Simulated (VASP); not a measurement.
VASP input:

### KPOINTS
```
Automatic mesh
0
Monkhorst-Pack
12 11 6
0 0 0
```

**INCAR**
```
SYSTEM = Al
PREC = Accurate
ENCUT = 400
EDIFF = 1E-6
NELM = 100
ALGO = Normal
LREAL = .FALSE.
LASPH = .TRUE.
ISMEAR = 1
SIGMA = 0.1
GGA = PE
LWAVE = .FALSE.
LCHARG = .FALSE.
ISIF = 2
```

### POSCAR
```
Al
1
    0.0000000000     2.0250000000     2.0250000000
    2.0250000000     0.0000000000     2.0250000000
    2.0250000000     2.0250000000     0.0000000000
Al
1
Direct
  0.0000000000   0.0000000000   0.0000000000
```

POTCAR, in this order: Al (PBE.64 set). Program: vasp_std.

### Question
Does this input run properly? What does VASP do?

### Answer
There is a fault: the mesh has unequal divisions along equivalent axes and breaks the lattice's symmetry. The run ends without an error. Against the run with an even 12×12×12 mesh, the energy per atom (σ→0) increases by 0.019 eV/atom; the pressure falls by 0.24 GPa. These shifts aren't the uneven mesh's error alone: Al converges slowly with the mesh at this small smearing, and the even mesh wasn't tested for convergence either.

### standard output
```
 POSCAR found type information on POSCAR Al
 POSCAR found :  1 types and       1 ions
 Reading from existing POTCAR
 Reading from existing POTCAR
 LDA part: xc-table for (Slater+PW92), standard interpolation

 -----------------------------------------------------------------------------
|                                                                             |
|           W    W    AA    RRRRR   N    N  II  N    N   GGGG   !!!           |
|           W    W   A  A   R    R  NN   N  II  NN   N  G    G  !!!           |
|           W    W  A    A  R    R  N N  N  II  N N  N  G       !!!           |
|           W WW W  AAAAAA  RRRRR   N  N N  II  N  N N  G  GGG   !            |
|           WW  WW  A    A  R   R   N   NN  II  N   NN  G    G                |
|           W    W  A    A  R    R  N    N  II  N    N   GGGG   !!!           |
|                                                                             |
|     Your reciprocal lattice and k-lattice belong to different lattice       |
|     classes:                                                                |
|                                                                             |
|        The reciprocal lattice is body-centered cubic,                       |
|        whereas your k-lattice is triclinic.                                 |
|                                                                             |
|     Results are often still useful ...                                      |
|                                                                             |
 -----------------------------------------------------------------------------

 POSCAR, INCAR and KPOINTS ok, starting setup
 WAVECAR not read
 entering main loop
       N       E                     dE             d eps       ncg     rms          rms(c)
DAV:   1    -0.222733545617E+01   -0.22273E+01   -0.71979E+02  4490   0.247E+02
DAV:   2    -0.374511513814E+01   -0.15178E+01   -0.14023E+01  5395   0.263E+01
DAV:   3    -0.375690416000E+01   -0.11789E-01   -0.11783E-01  5050   0.255E+00
DAV:   4    -0.375693704879E+01   -0.32889E-04   -0.32888E-04  5475   0.132E-01
DAV:   5    -0.375693723027E+01   -0.18149E-06   -0.18173E-06  5190   0.790E-03    0.130E+00
DAV:   6    -0.374404099600E+01    0.12896E-01   -0.16597E-03  4520   0.305E-01    0.755E-01
DAV:   7    -0.373457481380E+01    0.94662E-02   -0.50198E-03  4490   0.494E-01    0.145E-01
DAV:   8    -0.373457168540E+01    0.31284E-05   -0.25175E-05  4770   0.534E-02    0.736E-03
DAV:   9    -0.373457010887E+01    0.15765E-05   -0.10867E-06  4715   0.713E-03    0.119E-03
DAV:  10    -0.373456971409E+01    0.39479E-06   -0.56241E-09  2500   0.808E-04
   1 F= -.37345697E+01 E0= -.37345463E+01  d E =-.702362E-04
```

**OUTCAR**
```
------------------------ aborting loop because EDIFF is reached ----------------------------------------
  FORCE on cell =-STRESS in cart. coord.  units (eV):
  Direction    XX          YY          ZZ          XY          YZ          ZX
  --------------------------------------------------------------------------------------
  Total       -0.0650918     -0.0650918     -0.0650918     -0.0000000      0.0000000     -0.0000000
  in kB       -6.2796018     -6.2796018     -6.2796018     -0.0000000      0.0000000     -0.0000000
  external PRESSURE =      -6.2796018 kB  Pullay stress =       0.0000000 kB
  volume of cell :       16.61
      direct lattice vectors                 reciprocal lattice vectors
     0.000000000  2.025000000  2.025000000    -0.246913580  0.246913580  0.246913580
     2.025000000  0.000000000  2.025000000     0.246913580 -0.246913580  0.246913580
     2.025000000  2.025000000  0.000000000     0.246913580  0.246913580 -0.246913580
 POSITION                                       TOTAL-FORCE (eV/Angst)
 -----------------------------------------------------------------------------------
      0.00000      0.00000      0.00000         0.000000     -0.000000      0.000000
 -----------------------------------------------------------------------------------
    total drift:                               -0.000000     -0.000000     -0.000000
  FREE ENERGIE OF THE ION-ELECTRON SYSTEM (eV)
  ---------------------------------------------------
  free  energy   TOTEN  =        -3.7345697141 eV

  energy  without entropy=       -3.7344994779  energy(sigma->0) =       -3.73454630
```
(Selected blocks of OUTCAR.)

To mend it, correct KPOINTS.
### KPOINTS
```
Automatic mesh
0
Gamma
12 12 12
0 0 0
```
The mended run (PBE GGA, plane waves, VASP's PBE PAW potentials (set 64)) converges, and its OSZICAR ends with
```
   1 F= -.37531730E+01 E0= -.37534303E+01  d E =0.771969E-03
```

The compound is Al in the fcc structure. The cell was not relaxed at this level.
